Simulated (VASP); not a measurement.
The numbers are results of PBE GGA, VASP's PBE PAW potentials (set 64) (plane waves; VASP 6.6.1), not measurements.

The input files of a VASP run:

KPOINTS:
```
Automatic mesh
0
Gamma
4 5 1
0 0 0
```

INCAR:
```
! general
SYSTEM   =  ZnS(110) slab
PREC     =  Normal
ENCUT    =  400   ! plane-wave cut-off (eV)
LREAL    =  .FALSE.
LASPH    =  .TRUE.

! electronic loop
EDIFF    =  1E-5   ! SCF stop (eV)
NELM     =  100
NELMIN   =  4
ALGO     =  Normal   ! blocked Davidson
LMAXMIX  =  4   ! l cut-off of mixed one-centre charges

! smearing
ISMEAR   =  0
SIGMA    =  0.05   ! width (eV)

! functional
GGA      =  PE

! ions
IBRION   =  2   ! conjugate gradients
NSW      =  120
ISIF     =  2   ! forces and stress, cell fixed
EDIFFG   =  -0.03

! output
LWAVE    =  .TRUE.
LCHARG   =  .FALSE.

! other
LDIPOL   =  .TRUE.
IDIPOL   =  3
DIPOL    =  0.5 0.5 0.5
```

**POSCAR**
```
ZnS(110) slab
1
    5.4463108598     0.0000000000     0.0000000000
    0.0000000000     3.8511236573    -0.0000000000
   -0.0000000000    -0.0000000000    30.5051706829
Zn S
8 8
Direct
  0.9426317638   0.0000000000   0.7070685548
  0.5126370676   0.5000000000   0.6618610269
  0.0092698989   0.0000000000   0.5935192015
  0.5104720575   0.5000000000   0.5327382654
  0.0104720575   0.0000000000   0.4672617346
  0.5092698989   0.5000000000   0.4064807985
  0.0126370676   0.0000000000   0.3381389731
  0.4426317638   0.5000000000   0.2929314452
  0.2614205383   0.0000000000   0.6573400561
  0.7466616709   0.5000000000   0.7260198324
  0.2597947188   0.0000000000   0.5308995899
  0.7571122841   0.5000000000   0.5959926010
  0.2571122841   0.0000000000   0.4040073990
  0.7597947188   0.5000000000   0.4691004101
  0.2466616709   0.0000000000   0.2739801676
  0.7614205383   0.5000000000   0.3426599439
```

POTCAR, in this order: Zn S (PBE.64 set). Program: vasp_std.

What VASP printed:

File OSZICAR:
```
       N       E                     dE             d eps       ncg     rms          rms(c)
DAV:   1     0.102650535293E+04    0.10265E+04   -0.54496E+04  1588   0.135E+03
DAV:   2     0.954082410598E+02   -0.93110E+03   -0.89126E+03  1724   0.340E+02
DAV:   3    -0.490340160127E+02   -0.14444E+03   -0.14319E+03  1772   0.139E+02
DAV:   4    -0.572766954369E+02   -0.82427E+01   -0.81951E+01  1760   0.315E+01
DAV:   5    -0.575553727920E+02   -0.27868E+00   -0.27817E+00  1888   0.551E+00    0.196E+01
DAV:   6    -0.535885376842E+02    0.39668E+01   -0.78968E+00  2216   0.453E+01    0.151E+01
DAV:   7    -0.540239120664E+02   -0.43537E+00   -0.13175E+01  1770   0.104E+01    0.516E+00
DAV:   8    -0.537183899750E+02    0.30552E+00   -0.12641E+00  1892   0.902E+00    0.174E+00
DAV:   9    -0.537083479013E+02    0.10042E-01   -0.31634E-01  1928   0.520E+00    0.693E-01
DAV:  10    -0.537100436860E+02   -0.16958E-02   -0.30080E-02  1810   0.244E+00    0.510E-01
DAV:  11    -0.537108609201E+02   -0.81723E-03   -0.56322E-03  1768   0.447E-01    0.429E-01
DAV:  12    -0.537117995685E+02   -0.93865E-03   -0.13987E-03  1854   0.743E-01    0.149E-01
DAV:  13    -0.537123131404E+02   -0.51357E-03   -0.10251E-03  1694   0.233E-01    0.118E-01
DAV:  14    -0.537122957838E+02    0.17357E-04   -0.11308E-04  1928   0.104E-01    0.629E-02
DAV:  15    -0.537123107824E+02   -0.14999E-04   -0.33206E-05  1352   0.520E-02    0.450E-02
DAV:  16    -0.537123719419E+02   -0.61159E-04   -0.27151E-05  1202   0.528E-02    0.254E-02
DAV:  17    -0.537123931227E+02   -0.21181E-04   -0.15822E-05  1180   0.692E-02    0.527E-03
DAV:  18    -0.537124062860E+02   -0.13163E-04   -0.14348E-05  1038   0.243E-02    0.604E-03
DAV:  19    -0.537124102545E+02   -0.39685E-05   -0.48339E-06   956   0.162E-02
   1 F= -.53712410E+02 E0= -.53712410E+02  d E =-.537124E+02
       N       E                     dE             d eps       ncg     rms          rms(c)
DAV:   1    -0.537126218057E+02   -0.21552E-03   -0.66913E-02  1578   0.928E-01    0.821E-02
DAV:   2    -0.537127034387E+02   -0.81633E-04   -0.98684E-04  2032   0.176E-01    0.311E-02
DAV:   3    -0.537127081329E+02   -0.46942E-05   -0.96499E-05  1728   0.449E-02    0.258E-02
DAV:   4    -0.537127080453E+02    0.87595E-07   -0.37398E-06   992   0.496E-02
   2 F= -.53712708E+02 E0= -.53712708E+02  d E =-.297791E-03
```

### OUTCAR
```
------------------------ aborting loop because EDIFF is reached ----------------------------------------
  FORCE on cell =-STRESS in cart. coord.  units (eV):
  Direction    XX          YY          ZZ          XY          YZ          ZX
  --------------------------------------------------------------------------------------
  Total       -0.9441814     -1.3948561     -0.9814370      0.0000000      0.0000000      0.0000000
  in kB       -2.3643005     -3.4928234     -2.4575913      0.0000000      0.0000000      0.0000000
  external PRESSURE =      -2.7715718 kB  Pullay stress =       0.0000000 kB
  volume of cell :      639.83
      direct lattice vectors                 reciprocal lattice vectors
     5.446310860  0.000000000  0.000000000     0.183610526  0.000000000  0.000000000
     0.000000000  3.851123657  0.000000000     0.000000000  0.259664474  0.000000000
     0.000000000  0.000000000 30.505170683     0.000000000  0.000000000  0.032781328
  FREE ENERGIE OF THE ION-ELECTRON SYSTEM (eV)
  ---------------------------------------------------
  free  energy   TOTEN  =       -53.7127080453 eV

  energy  without entropy=      -53.7127080453  energy(sigma->0) =      -53.71270805

 reached required accuracy - stopping structural energy minimisation
```
(Selected blocks of OUTCAR.)

File CONTCAR:
```
ZnS(110) slab
   1.00000000000000
     5.4463108597999996    0.0000000000000000    0.0000000000000000
     0.0000000000000000    3.8511236573000001    0.0000000000000000
     0.0000000000000000    0.0000000000000000   30.5051706829000011
  Zn              S
     8     8
Direct
     0.9428113092096319    0.0000000000000000    0.7070334845793419
     0.5125256419427772    0.5000000000000000    0.6618130848225861
     0.0093063924335083    0.0000000000000000    0.5935218507280015
     0.5103851669632546    0.5000000000000000    0.5327047232296203
     0.0103851669632547    0.0000000000000000    0.4672952767703798
     0.5093063924335083    0.5000000000000000    0.4064781492719985
     0.0125256419427771    0.0000000000000000    0.3381869151774140
     0.4428113092096319    0.5000000000000000    0.2929665154206581
     0.2613354598918787    0.0000000000000000    0.6573642238715066
     0.7465676295650111    0.5000000000000000    0.7260010562181373
     0.2597748213808513    0.0000000000000000    0.5309243669055953
     0.7572935785130923    0.5000000000000000    0.5960208194723217
     0.2572935785130923    0.0000000000000000    0.4039791805276783
     0.7597748213808513    0.5000000000000000    0.4690756330944047
     0.2465676295650111    0.0000000000000000    0.2739989437818627
     0.7613354598918787    0.5000000000000000    0.3426357761284934
```

The cell is a thin slab with vacuum, built from ZnS (zinc blende): (110) face.
